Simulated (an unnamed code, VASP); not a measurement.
# HfS2 (1T-HfS2 bilayer, AA): VASP beside the unnamed code, part 2 of 2

Aim: how closely do two programs agree when they are given the same cell, functional and k mesh? Of the first pair: The structure shown is the start of the unnamed-code relaxation below; VASP solves that cell, so the two are compared at the walk's first step.

VASP 6.6.1 and the unnamed code.

So far: Starting point; the unnamed code: relaxation, PBE with D3(BJ); VASP: single point, PBE with D3(BJ), start cell, pair 1.

## 4. Differences

Known differences besides the potentials themselves: the unnamed code cuts the interaction across the vacuum, VASP repeats the sheet with a dipole correction (LDIPOL); the data sets hold 76 valence electrons in the unnamed code (on its PAW soft_1 files) and 44 in VASP; the cutoff is 420 eV in the unnamed code and 400 eV in VASP. Total energies have different zeros and are not compared.

Forces (eV/Å; atoms numbered as in POSCAR):

| atom | unnamed code x, y, z | VASP x, y, z |
| --- | --- | --- |
| S1 | 0.000, 0.000, 1.751 | 0.000, 0.000, 1.815 |
| S2 | 0.000, 0.000, -1.718 | 0.000, 0.000, -1.781 |
| S3 | 0.000, 0.000, 1.718 | 0.000, 0.000, 1.781 |
| S4 | 0.000, 0.000, -1.751 | 0.000, 0.000, -1.815 |
| Hf5 | 0.000, 0.000, 0.034 | 0.000, 0.000, 0.034 |
| Hf6 | 0.000, 0.000, -0.034 | 0.000, 0.000, -0.034 |

The forces differ by 30 meV/Å r.m.s., which is 3.5 % of the r.m.s. force of 0.848 eV/Å (both taken over all components). Where the cell holds vacuum, a pressure given here is an average over it and none of the material.

## 5. What the set-up changes

Further runs change the set-up of one program: the unnamed code's method, potentials or start, or VASP's data sets, cutoff or form of LDA. The table gives that difference for each run.

| run | r.m.s. force difference (meV/Å) |
| --- | --- |
| as above | 30 |
| VASP with the data sets S and Hf_sv and a cutoff of 520 eV | 25 |

## 6. The unnamed code: relaxation, PBE with D3(BJ)

This run makes the geometry at which the two programs are then compared.

The structure compared here is the end of the unnamed-code relaxation.

This is the run of step 2 again, met here at its other cell.

## 7. VASP: single point, PBE with D3(BJ), relaxed cell, pair 2

The same cell, functional, mesh and smearing now go to VASP, with its own data sets.

File INCAR:

```
SYSTEM = HfS2
PREC = Accurate
ENCUT = 400
EDIFF = 1E-06
NELM = 120
ISMEAR = -1
SIGMA = 0.05
LREAL = .FALSE.
ALGO = Normal
GGA = PE
IVDW = 12
NBANDS = 28
LASPH = .TRUE.
LORBIT = 11
LWAVE = .FALSE.
LCHARG = .FALSE.
ISIF = 2
LDIPOL = .TRUE.
IDIPOL = 3
DIPOL = 0.5 0.5 0.5
LVHAR = .TRUE.
GGA_COMPAT = .FALSE.
EFERMI = MIDGAP
NELMDL = -8
KPAR = 2
```

File POSCAR:

```
HfS2
1.0
    3.6117701412      0.0000000000      0.0000000000
   -1.8058850706      3.1278846949      0.0000000000
    0.0000000000      0.0000000000     49.8243183830
S Hf
4 2
Direct
    0.6666666667      0.3333333333      0.4125952235
    0.3333333333      0.6666666667      0.4710641420
    0.6666666667      0.3333333333      0.5289358580
    0.3333333333      0.6666666667      0.5874047765
    0.0000000000      0.0000000000      0.4418607077
    0.0000000000      0.0000000000      0.5581392923
```

File KPOINTS:

```
Automatic mesh
0
Gamma
12 12 1
0 0 0
```

PAW data sets: S and Hf_pv (PBE family, release 64).

On the command line:

```
$ mpirun -np 2 vasp_std
```

Numbers of over 12 decimals in the logs are rounded to 6 here.

Log:

```text
[... set-up lines as in an earlier step ...]
 entering main loop
       N       E                     dE             d eps       ncg     rms          rms(c)
DAV:   1     0.273443657035E+03    0.27344E+03   -0.16489E+04  1360   0.938E+02
DAV:   2    -0.662204301867E+01   -0.28007E+03   -0.27413E+03  1500   0.205E+02
DAV:   3    -0.481462940863E+02   -0.41524E+02   -0.41321E+02  1268   0.787E+01
DAV:   4    -0.493707724750E+02   -0.12245E+01   -0.12188E+01  1372   0.163E+01
[...]
DAV:  26    -0.457864799969E+02   -0.30651E-05   -0.75522E-08   604   0.670E-04    0.165E-03
DAV:  27    -0.457864812868E+02   -0.12898E-05   -0.34076E-08   572   0.414E-04    0.667E-04
DAV:  28    -0.457864819362E+02   -0.64943E-06   -0.18184E-08   544   0.382E-04
   1 F= -.47473333E+02 E0= -.47473333E+02  d E =-.833480E-06
```

OUTCAR, selected parts (step 7):

```text
 Edisp (eV)   -1.68685

  Total      -0.50998    -0.50998    -0.44317    -0.00000     0.00000     0.00000
  in kB      -1.45163    -1.45163    -1.26143    -0.00000     0.00000     0.00000
  external pressure =       -1.39 kB  Pullay stress =        0.00 kB

 POSITION                                       TOTAL-FORCE (eV/Angst)
 -----------------------------------------------------------------------------------
      1.80589      1.04263     20.55728         0.000000     -0.000000      0.066048
     -0.00000      2.08526     23.47045        -0.000000      0.000000     -0.064875
      1.80589      1.04263     26.35387         0.000000     -0.000000      0.064875
     -0.00000      2.08526     29.26704        -0.000000      0.000000     -0.066048
      0.00000      0.00000     22.01541        -0.000000     -0.000000      0.000400
      0.00000      0.00000     27.80891        -0.000000      0.000000     -0.000400
 -----------------------------------------------------------------------------------
    total drift:                                0.000000     -0.000000     -0.000000

  FREE ENERGIE OF THE ION-ELECTRON SYSTEM (eV)
  ---------------------------------------------------
  free  energy   TOTEN  =       -47.4733332660 eV

  energy  without entropy=      -47.4733324326  energy(sigma->0) =      -47.47333285

[... 1 part as in an earlier step ...]

[... 2 further parts left out ...]
[key lines of the parts left out:]
E-fermi :  -3.5055
```

## 8. Side by side

What differs besides the data sets and the points named for the pairs above, as far as they apply: the data sets hold 76 valence electrons in the unnamed code (on its PAW soft_1 files) and 44 in VASP. Total energies have different zeros and are not compared.

Compared:

```
              quantity  unnamed  VASP  difference
gap on the k mesh (eV)   1.126  1.143      -0.017
```

Forces (eV/Å; atoms numbered as in POSCAR):

```csv
atom,"unnamed code x, y, z","VASP x, y, z"
S1,"0.000, 0.000, 0.001","0.000, 0.000, 0.066"
S2,"0.000, 0.000, 0.000","0.000, 0.000, -0.065"
S3,"0.000, 0.000, 0.000","0.000, 0.000, 0.065"
S4,"0.000, 0.000, -0.001","0.000, 0.000, -0.066"
Hf5,"0.000, 0.000, 0.001","0.000, 0.000, 0.000"
Hf6,"0.000, 0.000, -0.001","0.000, 0.000, 0.000"
```

The forces differ by 31 meV/Å r.m.s., where the r.m.s. force is 0.001 eV/Å in the unnamed code and 0.031 eV/Å in VASP: the atoms lie near their places of rest in the unnamed code, so a percentage would say little (all taken over all components). A gap on the mesh is an upper bound, since the band edges may lie between its points; neither run holds spin-orbit coupling, which can move the band edges of a compound of Hf. Where the cell holds vacuum, a pressure given here is an average over it and none of the material.

## 9. Results

| Item | Value |
| --- | --- |
| r.m.s. force difference (single point, PBE with D3(BJ), start cell, pair 1) | 3.5 % of the r.m.s. force |
| r.m.s. force difference (single point, PBE with D3(BJ), relaxed cell, pair 2) | 31 meV/Å |

In words: The r.m.s. force difference is 31 meV/Å (single point, PBE with D3(BJ), relaxed cell, pair 2), beyond the 12 meV/Å picked in this series as the mark of a large difference. The data sets hold unlike numbers of valence electrons (76 in the unnamed code and 44 in VASP), so part of the differences may come from the potentials. For single point, PBE with D3(BJ), start cell, pair 1, no further run moves any of the tabulated differences by more than a quarter of its size. What causes the difference of the single point, PBE with D3(BJ), relaxed cell, pair 2 pair stays open here. Such differences can come from data sets, numerical settings and the points named under the comparisons, not from the functional's error against experiment.

[Lines on the potential files, build, host, timing and source positions are cut from VASP's logs without a mark.]

[Logs are printed without paths, hosts, clocks, repeated set-up lines and the standing remarks that a program may print on its own settings, such as how far it seeks lower states.]

[Hosts, paths, dates, database ids (printed as entryN), source tags and the programs' standing remarks are cut or masked in the printed files.]

[VASP runs that did not converge can be left out without a line of their own.]
